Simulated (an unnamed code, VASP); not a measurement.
## AlGaO3: VASP beside the unnamed code

Aim: how closely do two programs agree when they are given the same cell, functional and k mesh? The cell is taken from a series of runs on this material, whose earlier steps may have relaxed, scaled, displaced or heated it; both programs get it as it stands.

Method: plane waves, with VASP 6.6.1 beside it; PBEsol, in the unnamed code.

## Step 1: Set-up

Symmetry: R32, No. 155, trigonal system. Conventional cell: a = 4.887 Å, b = 4.887 Å, c = 13.198 Å, α = 90.00°, β = 90.00°, γ = 120.00°. Ga has 6 O at 1.89 to 2.04 Å nearest. Nearest to Al lie 6 O at 1.89 to 2.04 Å. Nearest to O lie 2 Ga at 1.89 Å and 2 Al at 2.04 Å. O has 2 Al at 1.89 Å and 2 Ga at 2.04 Å nearest. Farther neighbours and most contacts between anions are not listed.

Structure file:

```xyz
10
Lattice="2.4437 1.4109 4.3995 -2.4437 1.4109 4.3995 0.0000 -2.8218 4.3995" Properties=species:S:1:pos:R:3 pbc="T T T"
Ga    0.0000    0.0000    1.9011
Ga    0.0000    0.0000    4.6981
Al    0.0000    0.0000   11.2973
Al    0.0000    0.0000    8.5003
O    -0.9648   -1.4109    5.4994
O     1.7042   -0.1301    5.4994
O    -0.7395    1.5410    5.4994
O     0.9648    1.4109    7.6991
O    -1.7042    0.1301    7.6991
O     0.7395   -1.5410    7.6991
```

## Step 2: VASP: relaxation of cell and atoms, PBEsol, pair 1

The relaxed volume is the usual yardstick between codes: in a stiff, nearly cubic crystal its relative difference is about their pressure difference at one cell divided by the bulk modulus.

Lines of VASP's logs that name or quote its potential files are left out.

Input file INCAR:

```
SYSTEM = AlGaO3
PREC = Accurate
ENCUT = 600
EDIFF = 1E-07
NELM = 120
ISMEAR = -1
SIGMA = 0.02
LREAL = .FALSE.
ALGO = Normal
GGA = PS
NBANDS = 44
LORBIT = 11
LWAVE = .FALSE.
LCHARG = .FALSE.
ISIF = 3
IBRION = 2
NSW = 80
EDIFFG = -0.005
LASPH = .TRUE.
GGA_COMPAT = .FALSE.
NELMIN = 4
EFERMI = MIDGAP
KPAR = 2
```

Input file POSCAR:

```
AlGaO3
1.0
    2.4437165100      1.4108803900      4.3994832000
   -2.4437165100      1.4108803900      4.3994832000
    0.0000000000     -2.8217607700      4.3994832000
Ga Al O
2 2 6
Direct
    0.1440400000      0.1440400000      0.1440400000
    0.3559600000      0.3559600000      0.3559600000
    0.8559600000      0.8559600000      0.8559600000
    0.6440400000      0.6440400000      0.6440400000
    0.0526000000      0.4474000000      0.7500000000
    0.7500000000      0.0526000000      0.4474000000
    0.4474000000      0.7500000000      0.0526000000
    0.9474000000      0.5526000000      0.2500000000
    0.2500000000      0.9474000000      0.5526000000
    0.5526000000      0.2500000000      0.9474000000
```

Input file KPOINTS:

```
Automatic mesh
0
Gamma
6 6 6
0 0 0
```

PAW data sets: Ga_d, Al and O (PBE family, release 64).

The run is started by

```console
> mpirun -np 2 vasp_std
```

Numbers of over 12 decimals in the logs are rounded to 6 here.

Log:

```text
[banner, memory and clock lines left out]
running    2 mpi-ranks, on    1 nodes
 distrk:  each k-point on    1 cores,    2 groups
 distr:  one band on    1 cores,    1 groups

 POSCAR found type information on POSCAR GaAlO
 POSCAR found :  3 types and      10 ions
|                                                                             |
|               ----> ADVICE to this user running VASP <----                  |
|                                                                             |
|     You enforced a specific xc type in the INCAR file but a different       |
|     [... a line on the potential file left out ...]
|     I HOPE YOU KNOW WHAT YOU ARE DOING!                                     |
|                                                                             |

 LDA part: xc-table for (Slater+PW92), standard interpolation
 POSCAR, INCAR and KPOINTS ok, starting setup
 FFT: planning ... GRIDC
 FFT: planning ... GRID_SOFT
 FFT: planning ... GRID
 WAVECAR not read
 entering main loop
       N       E                     dE             d eps       ncg     rms          rms(c)
DAV:   1     0.849434727221E+03    0.84943E+03   -0.34931E+04  3340   0.264E+03
DAV:   2     0.740551207497E+02   -0.77538E+03   -0.72391E+03  3136   0.698E+02
DAV:   3    -0.696210805676E+02   -0.14368E+03   -0.14079E+03  3064   0.218E+02
DAV:   4    -0.781769848038E+02   -0.85559E+01   -0.84726E+01  3648   0.580E+01
DAV:   5    -0.784330910893E+02   -0.25611E+00   -0.25553E+00  3640   0.997E+00    0.161E+01
DAV:   6    -0.709148322673E+02    0.75183E+01   -0.25410E+01  4812   0.597E+01    0.499E+00
DAV:   7    -0.709688096479E+02   -0.53977E-01   -0.21942E+00  3284   0.815E+00    0.323E+00
DAV:   8    -0.709175220357E+02    0.51288E-01   -0.31117E-01  3816   0.410E+00    0.856E-01
DAV:   9    -0.709013044352E+02    0.16218E-01   -0.74519E-02  4380   0.291E+00    0.233E-01
DAV:  10    -0.709020848234E+02   -0.78039E-03   -0.72224E-03  3224   0.482E-01    0.120E-01
DAV:  11    -0.709020401111E+02    0.44712E-04   -0.46176E-04  3856   0.141E-01    0.539E-02
DAV:  12    -0.709020257068E+02    0.14404E-04   -0.10362E-04  4000   0.703E-02    0.200E-02
DAV:  13    -0.709020236723E+02    0.20345E-05   -0.15469E-05  4072   0.324E-02    0.872E-03
DAV:  14    -0.709020229651E+02    0.70724E-06   -0.42579E-06  4040   0.217E-02    0.234E-03
DAV:  15    -0.709020229267E+02    0.38398E-07   -0.13118E-06  3608   0.739E-03    0.132E-03
DAV:  16    -0.709020228528E+02    0.73851E-07   -0.10395E-07  2000   0.263E-03
   1 F= -.70902023E+02 E0= -.70902023E+02  d E =-.709020E+02
[... from here on, the cycles between the ionic steps are left out ...]
   2 F= -.71122606E+02 E0= -.71122606E+02  d E =-.220584E+00
   3 F= -.71127351E+02 E0= -.71127351E+02  d E =-.225328E+00
   4 F= -.71135017E+02 E0= -.71135017E+02  d E =-.766578E-02
   5 F= -.71138211E+02 E0= -.71138211E+02  d E =-.108603E-01
   6 F= -.71140259E+02 E0= -.71140259E+02  d E =-.204739E-02
   7 F= -.71140523E+02 E0= -.71140523E+02  d E =-.231193E-02
   8 F= -.71140841E+02 E0= -.71140841E+02  d E =-.318413E-03
   9 F= -.71140842E+02 E0= -.71140842E+02  d E =-.318477E-03
 curvature:  -0.60 expect dE=-0.357E-04 dE for cont linesearch -0.103E-09
 trial: gam= 0.08923 g(F)=  0.392E-04 g(S)=  0.202E-04 ort = 0.368E-06 (trialstep = 0.996E+00)
 search vector abs. value=  0.658E-04
 bond charge predicted
       N       E                     dE             d eps       ncg     rms          rms(c)
DAV:   1    -0.711408991805E+02   -0.57623E-04   -0.48809E-03  3052   0.413E-01    0.494E-02
DAV:   2    -0.711408833728E+02    0.15808E-04   -0.18185E-04  3888   0.107E-01    0.300E-02
DAV:   3    -0.711408668417E+02    0.16531E-04   -0.18911E-05  4476   0.447E-02    0.669E-03
DAV:   4    -0.711408661455E+02    0.69614E-06   -0.42631E-06  3660   0.164E-02    0.275E-03
DAV:   5    -0.711408661295E+02    0.15971E-07   -0.16886E-06  3644   0.897E-03    0.127E-03
DAV:   6    -0.711408661257E+02    0.38826E-08   -0.18368E-07  2032   0.340E-03
  10 F= -.71140866E+02 E0= -.71140866E+02  d E =-.245676E-04
 trial-energy change:   -0.000025  1 .order   -0.000025   -0.000059    0.000010
 step:   0.8570(harm=  0.8570)  dis= 0.00061  next Energy=   -71.140867 (dE=-0.255E-04)
 reached required accuracy - stopping structural energy minimisation
```

Parts of OUTCAR (step 2):

```text
ion  position               nearest neighbor table
   1  0.144  0.144  0.144-   7 1.89   5 1.89   6 1.89   8 2.04   9 2.04  10 2.04   2 2.80   3 2.88
                             3 2.88   3 2.88
   2  0.356  0.356  0.356-   6 1.89   5 1.89   7 1.89   8 2.04  10 2.04   9 2.04   1 2.80   4 2.88
                             4 2.88   4 2.88
   3  0.856  0.856  0.856-  10 1.89   8 1.89   9 1.89   5 2.04   6 2.04   7 2.04   4 2.80   1 2.88
                             1 2.88   1 2.88   4 3.25   4 3.25   4 3.25
   4  0.644  0.644  0.644-   9 1.89   8 1.89  10 1.89   5 2.04   7 2.04   6 2.04   3 2.80   2 2.88
                             2 2.88   2 2.88   3 3.25   3 3.25   3 3.25
   5  0.053  0.447  0.750-   1 1.89   2 1.89   3 2.04   4 2.04
   6  0.750  0.053  0.447-   2 1.89   1 1.89   3 2.04   4 2.04
   7  0.447  0.750  0.053-   1 1.89   2 1.89   4 2.04   3 2.04
   8  0.947  0.553  0.250-   3 1.89   4 1.89   1 2.04   2 2.04
   9  0.250  0.947  0.553-   4 1.89   3 1.89   1 2.04   2 2.04
  10  0.553  0.250  0.947-   3 1.89   4 1.89   2 2.04   1 2.04

  LATTYP: Found a trigonal (rhomboedric) cell.
 ALAT       =     5.2266419701
 COS(alpha) =     0.5627939737

 Subroutine GETGRP returns: Found  6 space group operations
 (whereof  3 operations were pure point group operations)

The static configuration has the point symmetry C_3 .
 The point group associated with its full space group is D_3 .

 Found     32 irreducible k-points:

   k-points           NKPTS =     32   k-points in BZ     NKDIM =     32   number of bands    NBANDS=     44

   dimension x,y,z NGX =    42 NGY =   42 NGZ =   42
   dimension x,y,z NGXF=    84 NGYF=   84 NGZF=   84

   ENCUT  =  600.0 eV  44.10 Ry    6.64 a.u.  10.44 10.44 10.44*2*pi/ulx,y,z

   NELECT =      68.0000    total number of electrons

 k-points in reciprocal lattice and weights: Automatic mesh
   0.00000000  0.00000000  0.00000000       0.005
   0.16666667  0.00000000  0.00000000       0.028
   0.33333333  0.00000000  0.00000000       0.028
   0.50000000  0.00000000  0.00000000       0.014
   0.16666667  0.16666667  0.00000000       0.028
   0.33333333  0.16666667  0.00000000       0.056
   0.50000000  0.16666667  0.00000000       0.056
  -0.33333333  0.16666667  0.00000000       0.056
  -0.16666667  0.16666667  0.00000000       0.028
[...]
-0.33333333  0.50000000  0.33333333       0.028
   0.50000000  0.50000000  0.50000000       0.005

 average (electrostatic) potential at core
       1 -62.5508       2 -62.5508       3 -72.1656       4 -72.1656       5 -68.2856
       6 -68.2856       7 -68.2856       8 -68.0156       9 -68.0156      10 -68.0156

 E-fermi :   7.1635

 k-point     1 :       0.0000    0.0000    0.0000
  band No.  band energies     occupation
    ...
     30       4.6951      2.00000
     31       4.6951      2.00000
     32       4.9326      2.00000
     33       5.0070      2.00000
     34       5.0070      2.00000
     35       9.1779      0.00000
     36      12.6986      0.00000
     37      12.9563      0.00000
     38      15.7034      0.00000
     39      15.7034      0.00000
    ...

 k-point     2 :       0.1667    0.0000    0.0000
  band No.  band energies     occupation
    ...
     30       4.2589      2.00000
     31       4.4353      2.00000
     32       4.7544      2.00000
     33       5.0069      2.00000
     34       5.0846      2.00000
     35       9.8736      0.00000
     36      12.5060      0.00000
     37      13.4779      0.00000
     38      14.9227      0.00000
     39      15.2643      0.00000
    ...

 k-point     3 :       0.3333    0.0000    0.0000
  band No.  band energies     occupation
    ...
     30       3.9367      2.00000
     31       4.3146      2.00000
     32       4.5363      2.00000
     33       4.9440      2.00000
     34       5.0411      2.00000
     35      11.1061      0.00000
     36      12.1309      0.00000
     37      13.9553      0.00000
     38      14.4659      0.00000
     39      14.7902      0.00000
    ...

  Total        0.0046053      0.0046053     -0.0057536      0.0000000     -0.0000000      0.0000000
  in kB        0.0807654      0.0807654     -0.1009034      0.0000000     -0.0000000      0.0000000
  external PRESSURE =       0.0202092 kB  Pullay stress =       0.0000000 kB

  energy-cutoff  :      600.00
  volume of cell :       91.36
      direct lattice vectors                 reciprocal lattice vectors
     2.445930400  1.412158580  4.408209682     0.204421189  0.118022628  0.075616488
    -2.445930400  1.412158580  4.408209682    -0.204421189  0.118022628  0.075616488
     0.000000000 -2.824317150  4.408209682     0.000000000 -0.236045256  0.075616488

 POSITION                                       TOTAL-FORCE (eV/Angst)
 -----------------------------------------------------------------------------------
      0.00000      0.00000      1.92135        -0.000000      0.000000      0.002001
      0.00000      0.00000      4.69096        -0.000000     -0.000000     -0.002001
      0.00000      0.00000     11.28284        -0.000000      0.000000      0.002413
      0.00000      0.00000      8.55410        -0.000000     -0.000000     -0.002413
     -1.01010     -1.41216      5.51026         0.001977      0.000000      0.000000
      1.72801     -0.16869      5.51026        -0.000988      0.001712      0.000000
     -0.71792      1.58085      5.51026        -0.000988     -0.001712     -0.000000
      0.89855      1.41216      7.71437         0.000408      0.000000      0.000000
     -1.67224      0.07209      7.71437        -0.000204      0.000353      0.000000
      0.77369     -1.48425      7.71437        -0.000204     -0.000353     -0.000000
 -----------------------------------------------------------------------------------
    total drift:                               -0.000000      0.000000     -0.000000

  FREE ENERGIE OF THE ION-ELECTRON SYSTEM (eV)
  ---------------------------------------------------
  free  energy   TOTEN  =       -71.1408661257 eV

  energy  without entropy=      -71.1408661257  energy(sigma->0) =      -71.14086613

 reached required accuracy - stopping structural energy minimisation

 total charge
# of ion       s       p       d       tot
------------------------------------------
    1        0.675   0.761  10.272  11.707
    2        0.675   0.761  10.272  11.707
    3        0.310   0.390   0.000   0.701
    4        0.310   0.390   0.000   0.701
    5        1.544   3.559   0.000   5.103
    6        1.544   3.559   0.000   5.103
    7        1.544   3.559   0.000   5.103
    8        1.543   3.559   0.000   5.102
    9        1.543   3.559   0.000   5.102
   10        1.543   3.559   0.000   5.102
--------------------------------------------------
tot         11.232  23.655  20.544  55.431

[... 3 further parts left out ...]
```

The run keeps the 6 symmetry operations of its start, so it cannot find a distortion of lower symmetry.

[end of part 1 of 2]

[Lines on the potential files, build, host, timing and source positions are cut from VASP's logs without a mark.]

[Logs are printed without paths, hosts, clocks, repeated set-up lines and the standing remarks that a program may print on its own settings, such as how far it seeks lower states.]

[Hosts, paths, dates, database ids (printed as entryN), source tags and the programs' standing remarks are cut or masked in the printed files.]

[VASP runs that did not converge can be left out without a line of their own.]
